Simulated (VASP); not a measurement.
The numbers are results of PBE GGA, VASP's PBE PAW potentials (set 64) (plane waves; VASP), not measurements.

VASP ran on this input.

INCAR:
```
! general
SYSTEM = Li3N
PREC   = Accurate
ENCUT  = 400
LREAL  = F
LASPH  = T

! electronic loop
EDIFF  = 1E-6
NELM   = 100
ALGO   = Normal

! smearing
ISMEAR = 0
SIGMA  = 0.01

! functional
GGA    = PE

! ions
ISIF   = 2

! output
LWAVE  = F
LCHARG = F
```

File KPOINTS:
```
Automatic mesh
0
Gamma
5 5 5
0.5 0.5 0.5
```

POSCAR:
```
Li3N
1
    3.6285010000     0.0000000000     0.0000000000
   -1.8142500000     3.1423740000     0.0000000000
    0.0000000000     0.0000000000     3.8746840000
Li N
3 1
Direct
  0.0000000000   0.0000000000   0.5000000000
  0.3333330000   0.6666670000   0.0000000000
  0.6666670000   0.3333330000   0.0000000000
  0.0000000000   0.0000000000   0.0000000000
```

POTCAR, in this order: Li_sv N (PBE.64 set). Program: vasp_std.

What will the output report for the number of irreducible k-points (NKPTS), largest plane-wave count, number of space-group operations, FFT grid (NGX, NGY, NGZ)?

```
Item                                          Result
--------------------------------------  ------------
number of irreducible k-points (NKPTS)            27
largest plane-wave count                         816
number of space-group operations                  24
FFT grid (NGX, NGY, NGZ)                24 × 24 × 28
```

The structure comes from a computed database's Li3N entry; how it stands against other phases isn't given here. The cell was not relaxed at this level.
